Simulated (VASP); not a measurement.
# La3OsO10 (a cell with a defect) in VASP: single point with PBE

Aim: the single point of La3OsO10 (a cell with a defect) with PBE.

Program: VASP 6.6.1. These are calculated values, not measurements. Logs are shortened: lines on timing, memory, paths and dates and some standing lists are left out, and cuts for length are marked.

**1. The structure**

The cell holds a defect, 14 atoms: a = 5.830 Å, b = 5.630 Å, c = 6.834 Å, α = 74.48°, β = 73.25°, γ = 89.91°.

The cell was built by a generator and needn't be a form met in nature.

**2. Single point, PBE**

Input file INCAR:

```
PREC = Accurate ; ENCUT = 520
EDIFF = 1E-6 ; ISMEAR = 0
SIGMA = 0.1 ; LREAL = F
LASPH = T ; NELM = 100
ALGO = Fast ; ISIF = 2
LWAVE = F ; LCHARG = F
GGA = PE ; NBANDS = 64
```

Input file KPOINTS:

```
Automatic mesh
0
Gamma
  3 3 3
```

Input file POSCAR:

```
La3OsO10
1.0
    4.1237810000      4.1191370000      0.1203120000
    3.9814830000     -3.9777680000      0.1473780000
    2.8894930000      0.0754240000     -6.1923420000
La Os O
3 1 10
Direct
    0.5137296326      0.5227140237     -0.0164618836
    0.2462740298      0.7602325486      0.4903510293
    0.7432477590      0.2614094917      0.4988593383
    0.1203701448      0.1302887138      0.8281735187
    0.9392550186      0.8213920156      0.9053587096
    0.1102430518      0.1109622947      0.0940553611
    0.3950860416      0.9653654432      0.7891286076
   -0.0218428678      0.6057510992      0.3774674310
    0.5278201438      0.1829244434      0.2809651237
    0.8725771959      0.3428900247      0.8341238184
    0.3739922301      0.4190030508      0.7331180327
    0.5109473257      0.5808596118      0.3289104546
    0.1309177398      0.1651614708      0.5579246337
    0.8387659910      0.7382255206      0.4498544839
```

Potentials or basis: VASP PAW PBE potentials, release 64 (La, Os, O).

Command:

```bash
> cat potpaw_PBE.64/La/POTCAR potpaw_PBE.64/Os/POTCAR potpaw_PBE.64/O/POTCAR > POTCAR
> mpirun -np 1 vasp_std > vasp.out
```

OUTCAR:

```text
PREC = Accurate
   ENCUT = 520
   EDIFF = 1E-6
   ISMEAR = 0
   LREAL = F
   LASPH = T
   NELM = 100
   ISIF = 2
   GGA = PE

 ion  position               nearest neighbor table
   1  0.514  0.523  0.984-  11 2.30  10 2.40   9 2.41  12 2.46   7 2.68
   2  0.246  0.760  0.490-  12 2.06   8 2.20  11 2.45  14 2.48  13 2.50   9 2.69   4 3.44
   3  0.743  0.261  0.499-   8 2.19   9 2.33  13 2.44  12 2.49  11 2.60   7 2.60  14 2.65  10 2.75
                             4 3.52
   4  0.120  0.130  0.828-   6 1.77  13 1.79   7 1.84  10 1.87   5 1.90  11 2.03   2 3.44   3 3.52

   5  0.939  0.821  0.905-   4 1.90
   6  0.110  0.111  0.094-   4 1.77
   7  0.395  0.965  0.789-   4 1.84   3 2.60   1 2.68
   8  0.978  0.606  0.377-  14 1.19   3 2.19   2 2.20
   9  0.528  0.183  0.281-   3 2.33   1 2.41   2 2.69
  10  0.873  0.343  0.834-   4 1.87   1 2.40   3 2.75
  11  0.374  0.419  0.733-   4 2.03   1 2.30   2 2.45   3 2.60
  12  0.511  0.581  0.329-   2 2.06   1 2.46   3 2.49
  13  0.131  0.165  0.558-   4 1.79   3 2.44   2 2.50
  14  0.839  0.738  0.450-   8 1.19   2 2.48   3 2.65

  LATTYP: Found a triclinic cell.
 ALAT       =     6.8337367539
 B/A-ratio  =     0.8531007166
 C/A-ratio  =     0.8238494528
 COS(alpha) =     0.0015698004
 COS(beta)  =     0.2675028339
 COS(gamma) =     0.2881870489

  Lattice vectors:

 A1 = (   2.8894930000,   0.0754240000,  -6.1923420000)
 A2 = (   4.1237810000,   4.1191370000,   0.1203120000)
 A3 = (   3.9814830000,  -3.9777680000,   0.1473780000)

Analysis of symmetry for initial positions (statically):
=====================================================================
 Subroutine PRICEL returns:
 Original cell was already a primitive cell.

 Routine SETGRP: Setting up the symmetry group for a
 triclinic supercell.

 Subroutine GETGRP returns: Found  1 space group operations
 (whereof  1 operations were pure point group operations)
 out of a pool of  2 trial point group operations.

The static configuration has the point symmetry C_1 .

Analysis of symmetry for dynamics (positions and initial velocities):
=====================================================================
 Subroutine PRICEL returns:
 Original cell was already a primitive cell.

 Routine SETGRP: Setting up the symmetry group for a
 triclinic supercell.

 Subroutine GETGRP returns: Found  1 space group operations
 (whereof  1 operations were pure point group operations)
 out of a pool of  2 trial point group operations.

The dynamic configuration has the point symmetry C_1 .

 Subroutine INISYM returns: Found  1 space group operations
 (whereof  1 operations are pure point group operations),
 and found     1 'primitive' translations

----------------------------------------------------------------------------------------

                                     Primitive cell

  volume of cell :     206.2591

  direct lattice vectors                    reciprocal lattice vectors
     4.123781000  4.119137000  0.120312000     0.119367268  0.121597318  0.057180666
     3.981483000 -3.977768000  0.147378000     0.123709357 -0.125490241  0.056197210
     2.889493000  0.075424000 -6.192342000     0.005263494 -0.000624139 -0.159041320

  length of vectors
     5.829865722  5.629970286  6.833736754     0.179733360  0.184959271  0.159129618

  position of ions in fractional coordinates (direct lattice)
     0.513729633  0.522714024  0.983538116
     0.246274030  0.760232549  0.490351029
     0.743247759  0.261409492  0.498859338
     0.120370145  0.130288714  0.828173519
     0.939255019  0.821392016  0.905358710
     0.110243052  0.110962295  0.094055361
     0.395086042  0.965365443  0.789128608
     0.978157132  0.605751099  0.377467431
     0.527820144  0.182924443  0.280965124
     0.872577196  0.342890025  0.834123818
     0.373992230  0.419003051  0.733118033
     0.510947326  0.580859612  0.328910455
     0.130917740  0.165161471  0.557924634
     0.838765991  0.738225521  0.449854484

  ion indices of the primitive-cell ions
   primitive index   ion index
                 1           1
                 2           2
[... 27 lines left out ...]

  Length of vectors
     0.059911120  0.061653090  0.053043206

  Shift w.r.t. Gamma in fractional coordinates (k-lattice)
     0.000000000  0.000000000  0.000000000

 Subroutine IBZKPT returns following result:
 ===========================================

 Found     14 irreducible k-points:

 Following reciprocal coordinates:
            Coordinates               Weight
  0.000000  0.000000  0.000000      1.000000
  0.333333 -0.000000  0.000000      2.000000
 -0.000000  0.333333  0.000000      2.000000
  0.333333  0.333333  0.000000      2.000000
 -0.333333  0.333333  0.000000      2.000000
 -0.000000 -0.000000  0.333333      2.000000
  0.333333 -0.000000  0.333333      2.000000
 -0.333333  0.000000  0.333333      2.000000
 -0.000000  0.333333  0.333333      2.000000
  0.333333  0.333333  0.333333      2.000000
 -0.333333  0.333333  0.333333      2.000000
 -0.000000 -0.333333  0.333333      2.000000
  0.333333 -0.333333  0.333333      2.000000
 -0.333333 -0.333333  0.333333      2.000000
   k-points           NKPTS =     14   k-points in BZ     NKDIM =     14   number of bands    NBANDS=     64
   number of dos      NEDOS =    301   number of ions     NIONS =     14
   total plane-waves  NPLWV = 108864
   dimension x,y,z NGX =    48 NGY =   42 NGZ =   54
   dimension x,y,z NGXF=    96 NGYF=   84 NGZF=  108
   ions per type =               3   1  10
   NGX,Y,Z   is equivalent  to a cutoff of  13.69, 12.40, 13.14 a.u.
   NGXF,Y,Z  is equivalent  to a cutoff of  27.38, 24.80, 26.27 a.u.
 SYSTEM =  unknown system
   PREC   = accura    normal or accurate (medium, high low for compatibility)
   ISTART =      0    job   : 0-new  1-cont  2-samecut
   ICHARG =      2    charge: 1-file 2-atom 10-const
   ISPIN  =      1    spin polarized calculation?
   LNONCOLLINEAR =      F non collinear calculations
   LSORBIT =      F    spin-orbit coupling
   LASPH  =      T    aspherical Exc in radial PAW
   ENCUT  =  520.0 eV  38.22 Ry    6.18 a.u.  10.84 10.47 12.71*2*pi/ulx,y,z
   NELM   =    100;   NELMIN=  2; NELMDL= -5     # of ELM steps
   EDIFF  = 0.1E-05   stopping-criterion for ELM
   LREAL  =      F    real-space projection
   EDIFFG = 0.1E-04   stopping-criterion for IOM
   NSW    =      0    number of steps for IOM
   IBRION =     -1    ionic relax: 0-MD 1-quasi-New 2-CG
   NFREE  =      0    steps in history (QN), initial steepest desc. (CG)
   ISIF   =      2    stress and relaxation
   ISYM   =      2    0-nonsym 1-usesym 2-fastsym
   POTIM  = 0.5000    time-step for ionic-motion
   TEBEG  =    0.0;   TEEND  =   0.0 temperature during run
   PSTRESS=    0.0 pullay stress
   NELECT =     101.0000    total number of electrons
   NUPDOWN=      -1.0000    fix difference up-down
   EMIN   =  10.00;   EMAX   =-10.00  energy-range for DOS
   EFERMI =   0.00;   METHOD = LEGACY
   ISMEAR =     0;   SIGMA  =   0.10  broadening in eV -4-tet -1-fermi 0-gaus
   EFERMI_NEDOS =   21; number of points for ismear=-14 and -15
   IALGO  =     68    algorithm
   IMIX   =      4    mixing-type and parameters
     AMIX     =   0.40;   BMIX     =  1.00
     AMIX_MAG =   1.60;   BMIX_MAG =  1.00
  volume/ion in A,a.u.               =      14.73        99.42
  Fermi-wavevector in a.u.,A,eV,Ry     =   1.290360  2.438427 22.654097  1.665029
  Thomas-Fermi vector in A             =   2.422196
   LORBIT       =      0    0 simple, 1 ext, 2 COOP (PROOUT), +10 PAW based schemes
   GGA     = PE    functional components
   LHFCALC =     F    Hartree Fock is set to
   AEXX    =    0.0000 exact exchange contribution
   IVDW    =     0    specifies the selected vdW correction
   LEPSILON=     F    determine dielectric tensor
   LRPA    =     F    only Hartree local field effects (RPA)
 non-spin polarized calculation
 RMM-DIIS sequential band-by-band and
 Gauss-broadening in eV      SIGMA  =   0.10
  energy-cutoff  :      520.00
  volume of cell :      206.26
 maximum number of plane-waves:      5572
 NGX is ok and might be reduce to    48
   NGX = 21   NGY = 21   NGZ = 25

 number of electron     101.0000009 magnetization

 Free energy of the ion-electron system (eV)
  ---------------------------------------------------
  ext. energy  EPLUGINS =         0.00000000
  ---------------------------------------------------
  free energy    TOTEN  =      -100.95960996 eV

  energy without entropy =     -100.91764213  energy(sigma->0) =     -100.93862604

 E-fermi :   4.8810     XC(G=0): -10.0479

 val. band max:        4.8765171707   @ k =   0.3333  -0.0000   0.0000
 cond. band min:       4.8950873452   @ k =  -0.3333   0.0000   0.3333
 fundamental gap:      0.0185701746
 Fermi energy:         4.8810049995

 k-point     1 :       0.0000    0.0000    0.0000
  band No.  band energies     occupation
      1     -26.4351      2.00000
      2     -26.1110      2.00000
      3     -25.7021      2.00000
      4     -22.3653      2.00000
      5     -14.7314      2.00000
      6     -14.0915      2.00000
[... 899 lines left out ...]
     61       9.5815      0.00000
     62       9.6020      0.00000
 [bands above 62 left out]

------------------------ aborting loop because EDIFF is reached ----------------------------------------

  FORCE on cell =-STRESS in cart. coord.  units (eV):
  Direction    XX          YY          ZZ          XY          YZ          ZX
  --------------------------------------------------------------------------------------
  -------------------------------------------------------------------------------------
  Total        8.0858607     19.1022211     12.7867322     -1.5444274      9.2382780     -4.1441401
  in kB       62.8092692    148.3820450     99.3246522    -11.9967877     71.7610051    -32.1908105
  external PRESSURE =     103.5053221 kB  Pullay stress =       0.0000000 kB

 VOLUME and BASIS-vectors are now :
 -----------------------------------------------------------------------------
  energy-cutoff  :      520.00
  volume of cell :      206.26
      direct lattice vectors                 reciprocal lattice vectors
     4.123781000  4.119137000  0.120312000     0.119367268  0.121597318  0.057180666
     3.981483000 -3.977768000  0.147378000     0.123709357 -0.125490241  0.056197210
     2.889493000  0.075424000 -6.192342000     0.005263494 -0.000624139 -0.159041320

 POSITION                                       TOTAL-FORCE (eV/Angst)
 -----------------------------------------------------------------------------------
      7.04161      0.11107     -5.95156         1.035080      0.807728     -1.541019
      5.45930     -1.97261     -2.89475         3.278709     -0.670741     -1.180155
      5.54724      2.05934     -2.96116        -3.059734     -0.782430     -0.314217
      3.40812      0.04003     -5.09465        -1.690633      0.665575     -3.294281
      9.75967      0.66990     -5.37223         1.016307     -0.823520      0.592359
      1.16818      0.01982     -0.55281         0.881612     -0.579307     -1.538898
      7.75302     -2.15307     -4.69675         0.130656      2.745537      0.606934
      7.53618      1.64810     -2.13045        -1.673893     10.275990      6.790988
      3.71677      1.46772     -1.64937        -0.358489      0.693694      0.588744
      7.37372      2.29324     -5.00966        -0.090485     -0.641448      0.241313
      5.32886     -0.07088     -4.43297        -0.223883     -0.408239     -0.390499
      5.37010     -0.18105     -1.88965        -0.430809      0.808757      2.157916
      2.80958     -0.07562     -3.41477        -0.772445     -0.618478      2.643056
      7.69797      0.55243     -2.57594         1.958006    -11.473119     -5.362243
 -----------------------------------------------------------------------------------
    total drift:                                0.002256      0.000827     -0.000505

  FREE ENERGIE OF THE ION-ELECTRON SYSTEM (eV)
  ---------------------------------------------------
  free  energy   TOTEN  =      -100.9596099587 eV

  energy  without entropy=     -100.9176421287  energy(sigma->0) =     -100.93862604
```

Run time: 28 min. Hardware: 1 thread of Intel Xeon Platinum 8488C (Sapphire Rapids), shared host; peak memory 0.39 GiB.

What came out:

```yaml
Free_energy: -100.9596 eV
Pressure: 10.4 GPa
Largest_force: 12.815 eV/Å
Band_gap_on_the_k_mesh: none (metal or under the smearing width)
```

Forces in eV/Å, atoms in the order of the input:
```
La    1.035   0.808  -1.541
La    3.279  -0.671  -1.180
La   -3.060  -0.782  -0.314
Os   -1.691   0.666  -3.294
O     1.016  -0.824   0.592
O     0.882  -0.579  -1.539
O     0.131   2.746   0.607
O    -1.674  10.276   6.791
O    -0.358   0.694   0.589
O    -0.090  -0.641   0.241
O    -0.224  -0.408  -0.390
O    -0.431   0.809   2.158
O    -0.772  -0.618   2.643
O     1.958 -11.473  -5.362
```

Stress tensor (GPa, compression positive):
```
 6.28 -1.20 -3.22
-1.20 14.84  7.18
-3.22  7.18  9.93
```

Caveat: the k mesh is coarse (spacing up to 0.39 Å⁻¹), so the values aren't converged; the standard files for N, O and F lose accuracy on very short bonds; an odd number of electrons without spin polarisation forces a metal; a magnetic or distorted state may lie lower.
